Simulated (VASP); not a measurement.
```yaml
crystal:
  lattice:
    - [4.77073, 0.00000, 0.00000]
    - [0.00000, 4.77073, 0.00000]
    - [0.00000, 0.00000, 3.21951]
  atoms:
    - { symbol: Sn, position: [0.00000, 0.00000, 0.00000] }
    - { symbol: Sn, position: [0.50000, 0.50000, 0.50000] }
    - { symbol: O, position: [0.30640, 0.30640, 0.00000] }
    - { symbol: O, position: [0.19360, 0.80640, 0.50000] }
    - { symbol: O, position: [0.69360, 0.69360, 0.00000] }
    - { symbol: O, position: [0.80640, 0.19360, 0.50000] }
```

Method: PBEsol GGA, VASP's PBE PAW potentials (set 64) (plane waves; VASP). Numerical set-up: 520 eV cut-off, 5×5×8 Γ-centred mesh, tetrahedra with Blöchl corrections, potentials Sn_d O.

The cores are frozen, which limits the accuracy of field gradients.

Question: Give the principal components of the electric field gradient (V/Å²) and the asymmetry η at each nucleus.

Answer: 
```tsv
atom	Vxx	Vyy	Vzz	η
Sn1	-51.6	-3.0	54.6	0.89
Sn2	-51.6	-3.0	54.6	0.89
O3	60.3	48.1	-108.3	0.11
O4	60.3	48.1	-108.3	0.11
O5	60.3	48.1	-108.3	0.11
O6	60.3	48.1	-108.3	0.11
```

The structure comes from a measured SnO2 entry (P4_2/mnm) of the Crystallography Open Database, whose conditions weren't checked. It was relaxed first.
